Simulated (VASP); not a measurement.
# TaSeS in VASP: notebook

One slab, TaSeS, is run at these levels: PBE+D3(BJ); tasks: single point.

Everything below comes from runs of VASP 6.6.1. Logs are shortened: lines on timing, memory, paths and dates and some standing lists are left out, and cuts for length are marked.

### 1 The cell of the first run

The cell holds a slab with vacuum, 6 atoms: a = 3.401 Å, b = 3.401 Å, c = 23.903 Å, α = 90.00°, β = 90.00°, γ = 120.00°.

The cell was built by a generator and needn't be a form met in nature.

### 2 Single point, PBE+D3(BJ) (upper layer slid by (4/6, 2/6) of the cell)

The input, INCAR:

```
ALGO     = Fast           # electronic algorithm
DIPOL    = 0.5 0.5 0.391
EDIFF    = 1E-7           # SCF threshold, eV
ENCUT    = 520            # plane-wave cutoff, eV
GGA      = PE             # functional
IDIPOL   = 3            
ISIF     = 2              # what is computed and relaxed
ISMEAR   = 0              # smearing method
IVDW     = 12             # dispersion correction
LASPH    = T              # aspherical terms in the spheres
LCHARG   = F              # write CHGCAR
LDIPOL   = T            
LREAL    = F              # projectors in reciprocal space
LWAVE    = F              # write WAVECAR
NBANDS   = 32             # bands
NELM     = 100            # most SCF steps
PREC     = Accurate       # precision mode
SIGMA    = 0.1            # smearing width, eV
```

The input, KPOINTS:

```
k-points
0
Gamma
  12 12 1
```

The input, POSCAR:

```
TaSeS
1.0
    3.4014425588      0.0000000000      0.0000000000
   -1.7007212794      2.9457356654      0.0000000000
    0.0000000000      0.0000000000     23.9034007118
Ta S Se
2 2 2
Direct
    0.0000000000      0.0000000000      0.2595881644
    1.6666666667      1.3333333333      0.5282403296
    0.3333333333      0.6666666667      0.3222010311
    1.3333333333      0.6666666667      0.5908531963
    0.6666666667      0.3333333333      0.1882577318
    1.0000000000      1.0000000000      0.4569098969
```

Potentials or basis: VASP PAW PBE potentials, release 64 (Ta_pv, S, Se).

Run with:

```console
cat potpaw_PBE.64/Ta_pv/POTCAR potpaw_PBE.64/S/POTCAR potpaw_PBE.64/Se/POTCAR > POTCAR
mpirun -np 1 vasp_std > vasp.out
```

OUTCAR:

```text
EDIFF = 1E-7
   ENCUT = 520
   GGA = PE
   ISIF = 2
   ISMEAR = 0
   IVDW = 12
   LASPH = T
   LREAL = F
   NELM = 100
   PREC = Accurate
 IVDW          = 12

 ion  position               nearest neighbor table
   1  0.000  0.000  0.260-   3 2.47   3 2.47   3 2.47   5 2.60   5 2.60   5 2.60
   2  0.667  0.333  0.528-   4 2.47   4 2.47   4 2.47   6 2.60   6 2.60   6 2.60
   3  0.333  0.667  0.322-   1 2.47   1 2.47   1 2.47
   4  0.333  0.667  0.591-   2 2.47   2 2.47   2 2.47
   5  0.667  0.333  0.188-   1 2.60   1 2.60   1 2.60
   6  0.000  0.000  0.457-   2 2.60   2 2.60   2 2.60

  LATTYP: Found a hexagonal cell.
 ALAT       =     3.4014425588
 C/A-ratio  =     7.0274303619

  Lattice vectors:

 A1 = (   3.4014425588,   0.0000000000,   0.0000000000)
 A2 = (  -1.7007212794,   2.9457356654,   0.0000000000)
 A3 = (   0.0000000000,   0.0000000000,  23.9034007118)

Analysis of symmetry for initial positions (statically):
=====================================================================
 Subroutine PRICEL returns:
 Original cell was already a primitive cell.

 Routine SETGRP: Setting up the symmetry group for a
 hexagonal supercell.

 Subroutine GETGRP returns: Found  6 space group operations
 (whereof  6 operations were pure point group operations)
 out of a pool of 24 trial point group operations.

The static configuration has the point symmetry C_3v.

Analysis of symmetry for dynamics (positions and initial velocities):
=====================================================================
 Subroutine PRICEL returns:
 Original cell was already a primitive cell.

 Routine SETGRP: Setting up the symmetry group for a
 hexagonal supercell.

 Subroutine GETGRP returns: Found  6 space group operations
 (whereof  6 operations were pure point group operations)
 out of a pool of 24 trial point group operations.

The dynamic configuration has the point symmetry C_3v.

 Subroutine INISYM returns: Found  6 space group operations
 (whereof  6 operations are pure point group operations),
 and found     1 'primitive' translations

----------------------------------------------------------------------------------------

                                     Primitive cell

  volume of cell :     239.5061

  direct lattice vectors                    reciprocal lattice vectors
     3.401442559  0.000000000  0.000000000     0.293992911  0.169736886  0.000000000
    -1.700721279  2.945735665  0.000000000     0.000000000  0.339473773  0.000000000
     0.000000000  0.000000000 23.903400712     0.000000000  0.000000000  0.041835052

  length of vectors
     3.401442559  3.401442559 23.903400712     0.339473773  0.339473773  0.041835052

  position of ions in fractional coordinates (direct lattice)
     0.000000000  0.000000000  0.259588164
     0.666666667  0.333333333  0.528240330
     0.333333333  0.666666667  0.322201031
     0.333333333  0.666666667  0.590853196
     0.666666667  0.333333333  0.188257732
     0.000000000  0.000000000  0.456909897

  ion indices of the primitive-cell ions
   primitive index   ion index
                 1           1
                 2           2
                 3           3
                 4           4
                 5           5
                 6           6

----------------------------------------------------------------------------------------

 KPOINTS: k-points

Automatic generation of k-mesh.
 Grid dimensions read from file:
 generate k-points for:   12   12    1

 Generating k-lattice:

  Cartesian coordinates                     Fractional coordinates (reciprocal lattice)
     0.024499409  0.014144741  0.000000000     0.083333333  0.000000000  0.000000000
     0.000000000  0.028289481  0.000000000     0.000000000  0.083333333  0.000000000
     0.000000000  0.000000000  0.041835052     0.000000000  0.000000000  1.000000000

  Length of vectors
     0.028289481  0.028289481  0.041835052

  Shift w.r.t. Gamma in fractional coordinates (k-lattice)
     0.000000000  0.000000000  0.000000000

 Subroutine IBZKPT returns following result:
 ===========================================

 Found     19 irreducible k-points:

 Following reciprocal coordinates:
            Coordinates               Weight
  0.000000  0.000000  0.000000      1.000000
  0.083333 -0.000000  0.000000      6.000000
  0.166667  0.000000  0.000000      6.000000
  0.250000 -0.000000  0.000000      6.000000
  0.333333  0.000000  0.000000      6.000000
  0.416667  0.000000  0.000000      6.000000
[... 11 lines left out ...]
  0.333333  0.250000  0.000000     12.000000
  0.333333  0.333333  0.000000      2.000000
   k-points           NKPTS =     19   k-points in BZ     NKDIM =     19   number of bands    NBANDS=     32
   number of dos      NEDOS =    301   number of ions     NIONS =      6
   total plane-waves  NPLWV = 141120
   dimension x,y,z NGX =    28 NGY =   28 NGZ =  180
   dimension x,y,z NGXF=    56 NGYF=   56 NGZF=  360
   ions per type =               2   2   2
   NGX,Y,Z   is equivalent  to a cutoff of  13.69, 13.69, 12.52 a.u.
   NGXF,Y,Z  is equivalent  to a cutoff of  27.37, 27.37, 25.04 a.u.
 SYSTEM =  unknown system
   PREC   = accura    normal or accurate (medium, high low for compatibility)
   ISTART =      0    job   : 0-new  1-cont  2-samecut
   ICHARG =      2    charge: 1-file 2-atom 10-const
   ISPIN  =      1    spin polarized calculation?
   LNONCOLLINEAR =      F non collinear calculations
   LSORBIT =      F    spin-orbit coupling
   LASPH  =      T    aspherical Exc in radial PAW
   ENCUT  =  520.0 eV  38.22 Ry    6.18 a.u.   6.32  6.32 44.44*2*pi/ulx,y,z
   NELM   =    100;   NELMIN=  2; NELMDL= -5     # of ELM steps
   EDIFF  = 0.1E-06   stopping-criterion for ELM
   LREAL  =      F    real-space projection
   EDIFFG = 0.1E-05   stopping-criterion for IOM
   NSW    =      0    number of steps for IOM
   IBRION =     -1    ionic relax: 0-MD 1-quasi-New 2-CG
   NFREE  =      0    steps in history (QN), initial steepest desc. (CG)
   ISIF   =      2    stress and relaxation
   ISYM   =      2    0-nonsym 1-usesym 2-fastsym
   POTIM  = 0.5000    time-step for ionic-motion
   TEBEG  =    0.0;   TEEND  =   0.0 temperature during run
   PSTRESS=    0.0 pullay stress
   NELECT =      46.0000    total number of electrons
   NUPDOWN=      -1.0000    fix difference up-down
   EMIN   =  10.00;   EMAX   =-10.00  energy-range for DOS
   EFERMI =   0.00;   METHOD = LEGACY
   ISMEAR =     0;   SIGMA  =   0.10  broadening in eV -4-tet -1-fermi 0-gaus
   EFERMI_NEDOS =   21; number of points for ismear=-14 and -15
   IALGO  =     68    algorithm
   IMIX   =      4    mixing-type and parameters
     AMIX     =   0.40;   BMIX     =  1.00
     AMIX_MAG =   1.60;   BMIX_MAG =  1.00
  volume/ion in A,a.u.               =      39.92       269.38
  Fermi-wavevector in a.u.,A,eV,Ry     =   0.944543  1.784928 12.138603  0.892162
  Thomas-Fermi vector in A             =   2.072358
   LORBIT       =      0    0 simple, 1 ext, 2 COOP (PROOUT), +10 PAW based schemes
   GGA     = PE    functional components
   LHFCALC =     F    Hartree Fock is set to
   AEXX    =    0.0000 exact exchange contribution
   IVDW    =    12    specifies the selected vdW correction
   LEPSILON=     F    determine dielectric tensor
   LRPA    =     F    only Hartree local field effects (RPA)
 non-spin polarized calculation
 RMM-DIIS sequential band-by-band and
 Gauss-broadening in eV      SIGMA  =   0.10
  energy-cutoff  :      520.00
  volume of cell :      239.51
 maximum number of plane-waves:      6481
 NGX is ok and might be reduce to    28
   NGX = 13   NGY = 13   NGZ = 89

 dipolmoment           0.000000      0.000000     -0.145869 electrons x Angstroem

 number of electron      46.0000003 magnetization

 dipolmoment           0.000000      0.000000      0.021841 electrons x Angstroem

 Free energy of the ion-electron system (eV)
  ---------------------------------------------------
  ext. energy  EPLUGINS =         0.00000000
  ---------------------------------------------------
  free energy    TOTEN  =       -44.30703584 eV

  energy without entropy =      -44.29073236  energy(sigma->0) =      -44.29888410

 E-fermi :   0.3357     XC(G=0):  -5.8310

 val. band max:        0.2621535245   @ k =   0.1667   0.0833   0.0000
 cond. band min:       0.3637893571   @ k =   0.4167   0.1667   0.0000
 fundamental gap:      0.1016358327
 Fermi energy:         0.3356604061

 k-point     1 :       0.0000    0.0000    0.0000
  band No.  band energies     occupation
      1     -34.9795      2.00000
      2     -34.9774      2.00000
      3     -34.9774      2.00000
      4     -34.9676      2.00000
      5     -34.9676      2.00000
      6     -34.9642      2.00000
[... 24 lines left out ...]
     31       4.3388      0.00000
     32       4.6032      0.00000

 k-point     2 :       0.0833   -0.0000    0.0000
  band No.  band energies     occupation
      1     -34.9939      2.00000
      2     -34.9841      2.00000
      3     -34.9812      2.00000
      4     -34.9763      2.00000
      5     -34.9714      2.00000
      6     -34.9610      2.00000
[... 24 lines left out ...]
     31       4.2271      0.00000
     32       4.3911      0.00000
[... 558 lines left out ...]
     31       4.9635      0.00000
     32       5.1979      0.00000

 k-point    19 :       0.3333    0.3333    0.0000
  band No.  band energies     occupation
      1     -35.1470      2.00000
      2     -35.1423      2.00000
      3     -35.1375      2.00000
      4     -35.1327      2.00000
      5     -34.9260      2.00000
      6     -34.9105      2.00000
[... 24 lines left out ...]
     31       4.5924      0.00000
     32       4.7202      0.00000

------------------------ aborting loop because EDIFF is reached ----------------------------------------

 vacuum level on the upper side and lower side of the slab       (xc-potential included)         0.173        -0.205

 Edisp (eV)   -2.10900

 E8    (eV) :    -0.9575

  FORCE on cell =-STRESS in cart. coord.  units (eV):
  Direction    XX          YY          ZZ          XY          YZ          ZX
  --------------------------------------------------------------------------------------
  -------------------------------------------------------------------------------------
  Total      -0.27998    -0.27998    -0.58999     0.00000     0.00000     0.00000
  in kB      -1.87295    -1.87295    -3.94674     0.00000     0.00000     0.00000
  external pressure =       -2.56 kB  Pullay stress =        0.00 kB

 VOLUME and BASIS-vectors are now :
 -----------------------------------------------------------------------------
  energy-cutoff  :      520.00
  volume of cell :      239.51
      direct lattice vectors                 reciprocal lattice vectors
     3.401442559  0.000000000  0.000000000     0.293992911  0.169736886  0.000000000
    -1.700721279  2.945735665  0.000000000     0.000000000  0.339473773  0.000000000
     0.000000000  0.000000000 23.903400712     0.000000000  0.000000000  0.041835052

 POSITION                                       TOTAL-FORCE (eV/Angst)
 -----------------------------------------------------------------------------------
      0.00000      0.00000      6.20504        -0.000000      0.000000      0.019761
      1.70072      0.98191     12.62674         0.000000     -0.000000     -0.129084
     -0.00000      1.96382      7.70170         0.000000     -0.000000      0.111242
     -0.00000      1.96382     14.12340        -0.000000      0.000000      0.045507
      1.70072      0.98191      4.50000        -0.000000      0.000000      0.001670
      0.00000      0.00000     10.92170        -0.000000      0.000000     -0.049095
 -----------------------------------------------------------------------------------
    total drift:                                0.000000     -0.000000      0.000417

  FREE ENERGIE OF THE ION-ELECTRON SYSTEM (eV)
  ---------------------------------------------------
  free  energy   TOTEN  =       -46.4160333238 eV

  energy  without entropy=      -46.3997298412  energy(sigma->0) =      -46.40788158

 vacuum level on the upper side and lower side of the slab         5.312         4.920
```

Run time: 5.5 min. Hardware: 1 thread of Intel Xeon Platinum 8488C (Sapphire Rapids), shared host; peak memory 0.44 GiB.

Results:

- Free energy: -46.4160 eV
- Largest force: 0.129 eV/Å
- Band gap on the k mesh: none (metal or under the smearing width)
- Dispersion energy per atom: -0.351 eV

Forces on the atoms (eV/Å):
```
Ta   0.000  0.000  0.020
Ta   0.000  0.000 -0.129
S    0.000  0.000  0.111
S    0.000  0.000  0.046
Se   0.000  0.000  0.002
Se   0.000  0.000 -0.049
```

Levels at points of the mesh, in eV from the Fermi level:
```tsv
k point	band 18	band 19	band 20	band 21	band 22	band 23	band 24	band 25	band 26	band 27
(0.00, 0.00, 0.00)	-2.21	-0.31	-0.31	-0.25	-0.25	0.11	0.15	0.15	0.16	0.16
(0.50, 0.00, 0.00)	-3.66	-2.89	-2.69	-1.69	-1.60	-1.17	-1.12	2.39	2.39	2.88
```

### 3 Single point, PBE+D3(BJ) (upper layer slid by (3/6, 2/6) of the cell)

The input, INCAR:

```
SYSTEM = TaSeS
  PREC = Accurate
  ENCUT = 520
  EDIFF = 1E-6
  ISMEAR = 0
  SIGMA = 0.1
  LREAL = .FALSE.
  LASPH = .TRUE.
  NELM = 100
  ALGO = Fast
  ISIF = 2
  LWAVE = .FALSE.
  LCHARG = .FALSE.
  LDIPOL = .TRUE.
  IDIPOL = 3
  DIPOL = 0.5 0.5 0.391
  GGA = PE
  IVDW = 12
  NBANDS = 32
```

The input, KPOINTS:

```
regular mesh
0
G
  12 12 1
  0 0 0
```

The input, POSCAR:

```
TaSeS
1.0
    3.4014425588      0.0000000000      0.0000000000
   -1.7007212794      2.9457356654      0.0000000000
    0.0000000000      0.0000000000     23.9034007118
Ta S Se
2 2 2
Direct
    0.0000000000      0.0000000000      0.2595881644
    1.5000000000      1.3333333333      0.5282403296
    0.3333333333      0.6666666667      0.3222010311
    1.1666666667      0.6666666667      0.5908531963
    0.6666666667      0.3333333333      0.1882577318
    0.8333333333      1.0000000000      0.4569098969
```

Potentials or basis: VASP PAW PBE potentials, release 64 (Ta_pv, S, Se).

Run with:

```console
cat potpaw_PBE.64/Ta_pv/POTCAR potpaw_PBE.64/S/POTCAR potpaw_PBE.64/Se/POTCAR > POTCAR
mpirun -np 1 vasp_std > vasp.out
```

Run time: 20 min. Hardware: 1 thread of Intel Xeon Platinum 8488C (Sapphire Rapids), shared host; peak memory 0.72 GiB.

The run converged. Its results:

```
Free energy                : -46.4087 eV
Largest force              : 0.129 eV/Å
Band gap on the k mesh     : none (metal or under the smearing width)
Dispersion energy per atom : -0.351 eV
```

Forces on the atoms (eV/Å):
```
Ta  -0.003 -0.005  0.027
Ta   0.006  0.005 -0.129
S   -0.024 -0.008  0.086
S    0.007 -0.001  0.049
Se   0.003 -0.002 -0.003
Se   0.011  0.011 -0.031
```

Levels at points of the mesh, in eV from the Fermi level:
```
           k point  band 20  band 21  band 22  band 23  band 24  band 25  band 26  band 27
(0.00, 0.00, 0.00)    -0.29    -0.27    -0.24     0.11     0.16     0.16     0.16     0.16
(0.50, 0.00, 0.00)    -2.75    -1.68    -1.60    -1.18    -1.10     2.39     2.39     2.89
(0.00, 0.50, 0.00)    -2.66    -1.66    -1.62    -1.18    -1.10     2.39     2.39     2.88
(0.50, 0.50, 0.00)    -2.57    -1.68    -1.60    -1.20    -1.06     2.39     2.39     2.87
```

The run has no spin-orbit coupling, so splittings on Ta are missing.
